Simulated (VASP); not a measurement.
# Zn3Ge (Im-3m) in VASP: a series of runs

Runs on Zn3Ge. Level: PBE. Tasks: single point, relaxation of cell and atoms.

Everything below comes from runs of VASP 6.6.1. Logs are shortened: lines on timing, memory, paths and dates and some standing lists are left out, and cuts for length are marked.

**1. The cell of the first run**

It takes space group Im-3m (No. 229, cubic). The conventional cell has a = 5.304 Å, b = 5.304 Å, c = 5.304 Å, α = 90.00°, β = 90.00°, γ = 90.00°. Within 3.5 Å of Zn (site symmetry 4/mmm) lie 4 Zn at 2.65 Å and 2 Ge at 2.65 Å. Within 3.5 Å of Ge (site symmetry m-3m) lie 6 Zn at 2.65 Å.

**2. Single point, PBE**

File INCAR:

```
SYSTEM = Zn3Ge
PREC = Accurate
ENCUT = 520
EDIFF = 1E-6
ISMEAR = 0
SIGMA = 0.1
LREAL = .FALSE.
LASPH = .TRUE.
NELM = 100
ALGO = Normal
ISIF = 2
LWAVE = .FALSE.
LCHARG = .FALSE.
GGA = PE
NBANDS = 33
```

File KPOINTS:

```
Automatic mesh
0
G
  12 12 12
  0 0 0
```

File POSCAR:

```
Zn3Ge
1.0
   -2.6518490658      2.6518490658      2.6518490658
    2.6518490658     -2.6518490658      2.6518490658
    2.6518490658      2.6518490658     -2.6518490658
Zn Ge
3 1
Direct
    0.0000000000      0.5000000000      0.5000000000
    0.5000000000      0.0000000000      0.5000000000
    0.5000000000      0.5000000000      0.0000000000
    0.0000000000      0.0000000000      0.0000000000
```

Potentials or basis: VASP PAW PBE potentials, release 64 (Zn, Ge_d).

The run is started by

```
$ cat potpaw_PBE.64/Zn/POTCAR potpaw_PBE.64/Ge_d/POTCAR > POTCAR
$ mpirun -np 1 vasp_std > vasp.out
```

OUTCAR:

```text
SYSTEM = Zn3Ge
   PREC = Accurate
   ENCUT = 520
   EDIFF = 1E-6
   ISMEAR = 0
   LREAL = .FALSE.
   LASPH = .TRUE.
   NELM = 100
   ISIF = 2
   GGA = PE

 ion  position               nearest neighbor table
   1  0.000  0.500  0.500-   2 2.65   3 2.65   4 2.65   4 2.65   3 2.65   2 2.65
   2  0.500  0.000  0.500-   1 2.65   3 2.65   4 2.65   3 2.65   4 2.65   1 2.65
   3  0.500  0.500  0.000-   1 2.65   2 2.65   4 2.65   2 2.65   1 2.65   4 2.65
   4  0.000  0.000  0.000-   1 2.65   2 2.65   3 2.65   1 2.65   2 2.65   3 2.65

  LATTYP: Found a body centered cubic cell.
 ALAT       =     5.3036981316

  Lattice vectors:

 A1 = (  -2.6518490658,   2.6518490658,   2.6518490658)
 A2 = (   2.6518490658,  -2.6518490658,   2.6518490658)
 A3 = (   2.6518490658,   2.6518490658,  -2.6518490658)

Analysis of symmetry for initial positions (statically):
=====================================================================
 Subroutine PRICEL returns:
 Original cell was already a primitive cell.

 Routine SETGRP: Setting up the symmetry group for a
 body centered cubic supercell.

 Subroutine GETGRP returns: Found 48 space group operations
 (whereof 48 operations were pure point group operations)
 out of a pool of 48 trial point group operations.

The static configuration has the point symmetry O_h .

Analysis of symmetry for dynamics (positions and initial velocities):
=====================================================================
 Subroutine PRICEL returns:
 Original cell was already a primitive cell.

 Routine SETGRP: Setting up the symmetry group for a
 body centered cubic supercell.

 Subroutine GETGRP returns: Found 48 space group operations
 (whereof 48 operations were pure point group operations)
 out of a pool of 48 trial point group operations.

The dynamic configuration has the point symmetry O_h .

 Subroutine INISYM returns: Found 48 space group operations
 (whereof 48 operations are pure point group operations),
 and found     1 'primitive' translations

----------------------------------------------------------------------------------------

                                     Primitive cell

  volume of cell :      74.5944

  direct lattice vectors                    reciprocal lattice vectors
    -2.651849066  2.651849066  2.651849066     0.000000000  0.188547684  0.188547684
     2.651849066 -2.651849066  2.651849066     0.188547684  0.000000000  0.188547684
     2.651849066  2.651849066 -2.651849066     0.188547684  0.188547684  0.000000000

  length of vectors
     4.593137316  4.593137316  4.593137316     0.266646692  0.266646692  0.266646692

  position of ions in fractional coordinates (direct lattice)
     0.000000000  0.500000000  0.500000000
     0.500000000  0.000000000  0.500000000
     0.500000000  0.500000000  0.000000000
     0.000000000  0.000000000  0.000000000

  ion indices of the primitive-cell ions
   primitive index   ion index
                 1           1
                 2           2
                 3           3
                 4           4

----------------------------------------------------------------------------------------

 KPOINTS: Automatic mesh

Automatic generation of k-mesh.
 Grid dimensions read from file:
 generate k-points for:   12   12   12

 Generating k-lattice:

  Cartesian coordinates                     Fractional coordinates (reciprocal lattice)
     0.000000000  0.015712307  0.015712307     0.083333333  0.000000000  0.000000000
     0.015712307  0.000000000  0.015712307     0.000000000  0.083333333  0.000000000
     0.015712307  0.015712307  0.000000000     0.000000000  0.000000000  0.083333333

  Length of vectors
     0.022220558  0.022220558  0.022220558

  Shift w.r.t. Gamma in fractional coordinates (k-lattice)
     0.000000000  0.000000000  0.000000000

 Subroutine IBZKPT returns following result:
 ===========================================

 Found     72 irreducible k-points:

 Following reciprocal coordinates:
            Coordinates               Weight
  0.000000  0.000000  0.000000      1.000000
  0.083333  0.000000  0.000000     12.000000
  0.166667  0.000000  0.000000     12.000000
  0.250000  0.000000  0.000000     12.000000
  0.333333  0.000000  0.000000     12.000000
  0.416667  0.000000  0.000000     12.000000
[... 16 lines left out ...]
  0.333333  0.083333  0.083333     24.000000
  0.416667  0.083333  0.083333     12.000000
 [... further k-points ...]
   k-points           NKPTS =     72   k-points in BZ     NKDIM =     72   number of bands    NBANDS=     33
   number of dos      NEDOS =    301   number of ions     NIONS =      4
   total plane-waves  NPLWV =  46656
   dimension x,y,z NGX =    36 NGY =   36 NGZ =   36
   dimension x,y,z NGXF=    72 NGYF=   72 NGZF=   72
   ions per type =               3   1
   NGX,Y,Z   is equivalent  to a cutoff of  13.03, 13.03, 13.03 a.u.
   NGXF,Y,Z  is equivalent  to a cutoff of  26.06, 26.06, 26.06 a.u.
 SYSTEM =  Zn3Ge
   PREC   = accura    normal or accurate (medium, high low for compatibility)
   ISTART =      0    job   : 0-new  1-cont  2-samecut
   ICHARG =      2    charge: 1-file 2-atom 10-const
   ISPIN  =      1    spin polarized calculation?
   LNONCOLLINEAR =      F non collinear calculations
   LSORBIT =      F    spin-orbit coupling
   LASPH  =      T    aspherical Exc in radial PAW
   ENCUT  =  520.0 eV  38.22 Ry    6.18 a.u.   8.54  8.54  8.54*2*pi/ulx,y,z
   NELM   =    100;   NELMIN=  2; NELMDL= -5     # of ELM steps
   EDIFF  = 0.1E-05   stopping-criterion for ELM
   LREAL  =      F    real-space projection
   EDIFFG = 0.1E-04   stopping-criterion for IOM
   NSW    =      0    number of steps for IOM
   IBRION =     -1    ionic relax: 0-MD 1-quasi-New 2-CG
   NFREE  =      0    steps in history (QN), initial steepest desc. (CG)
   ISIF   =      2    stress and relaxation
   ISYM   =      2    0-nonsym 1-usesym 2-fastsym
   POTIM  = 0.5000    time-step for ionic-motion
   TEBEG  =    0.0;   TEEND  =   0.0 temperature during run
   PSTRESS=    0.0 pullay stress
   NELECT =      50.0000    total number of electrons
   NUPDOWN=      -1.0000    fix difference up-down
   EMIN   =  10.00;   EMAX   =-10.00  energy-range for DOS
   EFERMI =   0.00;   METHOD = LEGACY
   ISMEAR =     0;   SIGMA  =   0.10  broadening in eV -4-tet -1-fermi 0-gaus
   EFERMI_NEDOS =   21; number of points for ismear=-14 and -15
   IALGO  =     38    algorithm
   IMIX   =      4    mixing-type and parameters
     AMIX     =   0.40;   BMIX     =  1.00
     AMIX_MAG =   1.60;   BMIX_MAG =  1.00
  volume/ion in A,a.u.               =      18.65       125.85
  Fermi-wavevector in a.u.,A,eV,Ry     =   1.432725  2.707457 27.928674  2.052700
  Thomas-Fermi vector in A             =   2.552321
   LORBIT       =      0    0 simple, 1 ext, 2 COOP (PROOUT), +10 PAW based schemes
   GGA     = PE    functional components
   LHFCALC =     F    Hartree Fock is set to
   AEXX    =    0.0000 exact exchange contribution
   IVDW    =     0    specifies the selected vdW correction
   LEPSILON=     F    determine dielectric tensor
   LRPA    =     F    only Hartree local field effects (RPA)
 non-spin polarized calculation
 Gauss-broadening in eV      SIGMA  =   0.10
  energy-cutoff  :      520.00
  volume of cell :       74.59
 maximum number of plane-waves:      2026
 NGX is ok and might be reduce to    36
   NGX = 17   NGY = 17   NGZ = 17

 number of electron      50.0000046 magnetization

 Free energy of the ion-electron system (eV)
  ---------------------------------------------------
  ext. energy  EPLUGINS =         0.00000000
  ---------------------------------------------------
  free energy    TOTEN  =        -6.94317921 eV

  energy without entropy =       -6.93501721  energy(sigma->0) =       -6.93909821

 E-fermi :   2.9065     XC(G=0): -10.6542

 val. band max:        2.8700910617   @ k =  -0.0833   0.0833   0.0833
 cond. band min:       2.9075455470   @ k =  -0.4167   0.5000   0.1667
 fundamental gap:      0.0374544853
 Fermi energy:         2.9065353106

 k-point     1 :       0.0000    0.0000    0.0000
  band No.  band energies     occupation
      1     -21.5779      2.00000
      2     -21.5779      2.00000
      3     -21.5579      2.00000
      4     -21.5579      2.00000
      5     -21.5579      2.00000
      6      -7.6395      2.00000
[... 25 lines left out ...]
     32       8.1880      0.00000
     33       8.1880      0.00000

 k-point     2 :       0.0833    0.0000    0.0000
  band No.  band energies     occupation
      1     -21.5779      2.00000
      2     -21.5778      2.00000
      3     -21.5580      2.00000
      4     -21.5579      2.00000
      5     -21.5579      2.00000
      6      -7.5755      2.00000
[... 25 lines left out ...]
     32       8.4540      0.00000
     33       8.5972      0.00000

 k-point     3 :       0.1667    0.0000    0.0000
  band No.  band energies     occupation
      1     -21.5779      2.00000
      2     -21.5775      2.00000
      3     -21.5580      2.00000
      4     -21.5578      2.00000
      5     -21.5576      2.00000
      6      -7.3872      2.00000
[... 25 lines left out ...]
     32       9.1645      0.00000
     33       9.7830      0.00000

 k-point     4 :       0.2500    0.0000    0.0000
  band No.  band energies     occupation
      1     -21.5778      2.00000
      2     -21.5770      2.00000
      3     -21.5580      2.00000
      4     -21.5576      2.00000
      5     -21.5572      2.00000
      6      -7.0894      2.00000
[... 25 lines left out ...]
     32      10.0863      0.00000
     33      10.1777      0.00000

 k-point     5 :       0.3333    0.0000    0.0000
  band No.  band energies     occupation
      1     -21.5777      2.00000
      2     -21.5766      2.00000
      3     -21.5580      2.00000
      4     -21.5574      2.00000
      5     -21.5568      2.00000
      6      -6.7177      2.00000
[... 604 lines left out ...]
 k-point    22 :       0.2500    0.0833    0.0833
  band No.  band energies     occupation
      1     -21.5773      2.00000
      2     -21.5766      2.00000
      3     -21.5579      2.00000
      4     -21.5574      2.00000
      5     -21.5567      2.00000
      6      -6.6080      2.00000
[... 25 lines left out ...]
     32       9.7583      0.00000
     33      11.4943      0.00000

 k-point    23 :       0.3333    0.0833    0.0833
  band No.  band energies     occupation
      1     -21.5773      2.00000
      2     -21.5762      2.00000
      3     -21.5579      2.00000
      4     -21.5572      2.00000
      5     -21.5565      2.00000
      6      -6.2635      2.00000
[... 25 lines left out ...]
     32       9.6065      0.00000
     33      11.9101      0.00000

 k-point    24 :       0.4167    0.0833    0.0833
  band No.  band energies     occupation
      1     -21.5773      2.00000
      2     -21.5761      2.00000
      3     -21.5579      2.00000
      4     -21.5572      2.00000
      5     -21.5565      2.00000
      6      -6.1080      2.00000
[... 25 lines left out ...]
     32      10.6089      0.00000
     33      11.2455      0.00000

 [... further k-points ...]

------------------------ aborting loop because EDIFF is reached ----------------------------------------

  FORCE on cell =-STRESS in cart. coord.  units (eV):
  Direction    XX          YY          ZZ          XY          YZ          ZX
  --------------------------------------------------------------------------------------
  -------------------------------------------------------------------------------------
  Total        0.0995484      0.0995484      0.0995484     -0.0000000      0.0000000     -0.0000000
  in kB        2.1381505      2.1381505      2.1381505     -0.0000000      0.0000000     -0.0000000
  external PRESSURE =       2.1381505 kB  Pullay stress =       0.0000000 kB

 VOLUME and BASIS-vectors are now :
 -----------------------------------------------------------------------------
  energy-cutoff  :      520.00
  volume of cell :       74.59
      direct lattice vectors                 reciprocal lattice vectors
    -2.651849066  2.651849066  2.651849066     0.000000000  0.188547684  0.188547684
     2.651849066 -2.651849066  2.651849066     0.188547684  0.000000000  0.188547684
     2.651849066  2.651849066 -2.651849066     0.188547684  0.188547684  0.000000000

 POSITION                                       TOTAL-FORCE (eV/Angst)
 -----------------------------------------------------------------------------------
      2.65185      0.00000      0.00000         0.000000     -0.000000      0.000000
      0.00000      2.65185      0.00000        -0.000000      0.000000      0.000000
      0.00000      0.00000      2.65185         0.000000     -0.000000     -0.000000
      0.00000      0.00000      0.00000        -0.000000     -0.000000     -0.000000
 -----------------------------------------------------------------------------------
    total drift:                                0.000000      0.000000     -0.000000

  FREE ENERGIE OF THE ION-ELECTRON SYSTEM (eV)
  ---------------------------------------------------
  free  energy   TOTEN  =        -6.9431792143 eV

  energy  without entropy=       -6.9350172111  energy(sigma->0) =       -6.93909821
```

It took 89 s on 1 thread of AMD EPYC 9R45 (Zen 5), shared host; peak memory 0.27 GiB.

Results:

| Quantity | Value |
| --- | --- |
| Free energy | -6.9432 eV |
| Pressure | 0.2 GPa |
| Band gap on the k mesh | zero (bands 25 and 26 overlap by 6.97 eV) |

Levels at points of the mesh, in eV from the Fermi level:
```
           k point  band 21  band 22  band 23  band 24  band 25  band 26  band 27  band 28  band 29  band 30
(0.00, 0.00, 0.00)    -6.57    -1.88    -0.89    -0.89    -0.89     1.25     1.25     1.25     1.81     1.81
(0.50, 0.00, 0.00)    -6.94    -6.28    -2.77    -1.75    -1.51    -0.04     2.98     4.12     4.48     4.64
(0.50, 0.50, 0.50)    -5.72    -3.72    -3.72    -3.72    -3.46    -3.46     3.89     3.89     3.89     6.92
```

**3. Relaxation of cell and atoms, PBE**

This run uses another cell than the first one, of 17.81 Å³/atom.

File INCAR:

```
SYSTEM = Zn3Ge
ALGO = Normal
EDIFF = 1E-6
EDIFFG = -0.01
ENCUT = 600
GGA = PE
IBRION = 2
ISIF = 3
ISMEAR = 0
LASPH = .True.
LCHARG = .False.
LREAL = .False.
LWAVE = .False.
NELM = 100
NSW = 100
PREC = Accurate
SIGMA = 0.1
```

File KPOINTS:

```
k-points
0
Gamma
  12 12 12
  0 0 0
```

File POSCAR:

```
Zn3Ge
1.0
   -2.6114818900      2.6114818900      2.6114818900
    2.6114818900     -2.6114818900      2.6114818900
    2.6114818900      2.6114818900     -2.6114818900
Zn Ge
3 1
Direct
    0.0000000000      0.5000000000      0.5000000000
    0.5000000000      0.0000000000      0.5000000000
    0.5000000000      0.5000000000      0.0000000000
    0.0000000000      0.0000000000      0.0000000000
```

Potentials or basis: VASP PAW PBE potentials, release 64 (Zn, Ge_d).

The run is started by

```
$ cat potpaw_PBE.64/Zn/POTCAR potpaw_PBE.64/Ge_d/POTCAR > POTCAR
$ mpirun -np 1 vasp_std > vasp.out
```

Run time: 4 min. Hardware: 1 thread of AMD EPYC 9R45 (Zen 5), shared host; peak memory 0.29 GiB.

The run converged. Its results:

- Free energy: -6.9418 eV
- Relaxed volume: 18.71 Å³/atom
- Relaxed cell: a = 4.598 Å, b = 4.598 Å, c = 4.598 Å, α = 109.47°, β = 109.47°, γ = 109.47°
- Space group after relaxing (to 0.1 Å): Im-3m (No. 229)
- Energy gained by relaxing: 7.6 meV/atom
- Ionic steps: 4
- Pressure after relaxing: 0.0 GPa
- Band gap on the k mesh: zero (bands 25 and 26 overlap by 6.95 eV)

The path:
```csv
step,energy change (eV),largest force (eV/Å),pressure (GPa),volume (Å³)
1,0.0000,0.0000,2.96,71.24
2,-0.0303,0.0000,0.16,74.68
3,-0.0302,0.0000,-0.14,74.97
4,-0.0303,0.0000,-0.01,74.83
```

Final structure:
```yaml
crystal:
  lattice:
    - [-2.65469, 2.65469, 2.65469]
    - [2.65469, -2.65469, 2.65469]
    - [2.65469, 2.65469, -2.65469]
  atoms:
    - { symbol: Zn, position: [0.00000, 0.50000, 0.50000] }
    - { symbol: Zn, position: [0.50000, 0.00000, 0.50000] }
    - { symbol: Zn, position: [0.50000, 0.50000, 0.00000] }
    - { symbol: Ge, position: [0.00000, 0.00000, 0.00000] }
```

Levels at points of the mesh, in eV from the Fermi level:
```csv
k point,band 22,band 23,band 24,band 25,band 26,band 27,band 28,band 29
"(0.00, 0.00, 0.00)",-1.89,-0.88,-0.88,-0.88,1.26,1.26,1.26,1.80
"(0.50, 0.00, 0.00)",-6.27,-2.77,-1.75,-1.51,-0.03,2.98,4.12,4.47
"(0.50, 0.50, 0.50)",-3.71,-3.71,-3.71,-3.46,-3.46,3.88,3.88,3.88
```

**4. Single point, PBE**

This run uses another cell than the first one, of 17.81 Å³/atom.

File INCAR:

```
SYSTEM = Zn3Ge
PREC     = Accurate       ! precision mode
ENCUT    = 520            ! plane-wave cutoff, eV
EDIFF    = 1E-6           ! SCF threshold, eV
ISMEAR   = 0              ! smearing method
SIGMA    = 0.1            ! smearing width, eV
LREAL    = .False.        ! projectors in reciprocal space
LASPH    = .True.         ! aspherical terms in the spheres
NELM     = 100            ! most SCF steps
ALGO     = Normal         ! electronic algorithm
ISIF     = 2              ! what is computed and relaxed
LWAVE    = .False.        ! write WAVECAR
LCHARG   = .False.        ! write CHGCAR
GGA      = PE             ! functional
NBANDS   = 33             ! bands
```

File KPOINTS:

```
Automatic mesh
0
Gamma
  6 6 6
  0 0 0
```

POSCAR is that of step 3.

The run is started by

```
$ cat potpaw_PBE.64/Zn/POTCAR potpaw_PBE.64/Ge_d/POTCAR > POTCAR
$ mpirun -np 1 vasp_std > vasp.out
```

Run time: 21 s. Hardware: 1 thread of AMD EPYC 9R45 (Zen 5), shared host; peak memory 0.18 GiB.

The run converged. Its results:

```
Free energy            : -6.8905 eV
Pressure               : 2.7 GPa
Band gap on the k mesh : zero (bands 25 and 26 overlap by 5.47 eV)
```

Levels at points of the mesh, in eV from the Fermi level:
| k point | band 21 | band 22 | band 23 | band 24 | band 25 | band 26 | band 27 | band 28 | band 29 | band 30 |
| --- | --- | --- | --- | --- | --- | --- | --- | --- | --- | --- |
| (0.00, 0.00, 0.00) | -6.54 | -1.58 | -0.87 | -0.87 | -0.87 | 1.29 | 1.29 | 1.29 | 2.11 | 2.11 |
| (0.50, 0.00, 0.00) | -6.95 | -6.38 | -2.70 | -1.66 | -1.52 | -0.06 | 3.17 | 4.27 | 4.80 | 4.88 |
| (0.50, 0.50, 0.50) | -5.61 | -3.86 | -3.86 | -3.86 | -3.41 | -3.41 | 4.10 | 4.10 | 4.10 | 7.61 |

**5. The runs side by side**

| task | cell | k mesh | cutoff (eV) | gap on the mesh (eV) | pressure (GPa) |
| --- | --- | --- | --- | --- | --- |
| single point | a = 4.593 Å, angles 109.5°, 4 atoms | 12 × 12 × 12 | 520 | none | 0.2 |
| relaxation of cell and atoms | relaxed from a = 4.523 Å, angles 109.5°, 4 atoms | 12 × 12 × 12 | 600 | none | 0.0 |
| single point | a = 4.523 Å, angles 109.5°, 4 atoms | 6 × 6 × 6 | 520 | none | 2.7 |

Alike in all rows: level PBE; potentials or basis VASP PAW PBE potentials, release 64 (Zn, Ge_d); no spin polarisation; smearing gaussian 0.1 eV.

Total energies depend on the potentials used, so only differences within one code and one set of settings carry meaning.

The gap in the log of VASP goes by the Fermi energy; the results here count the filled bands.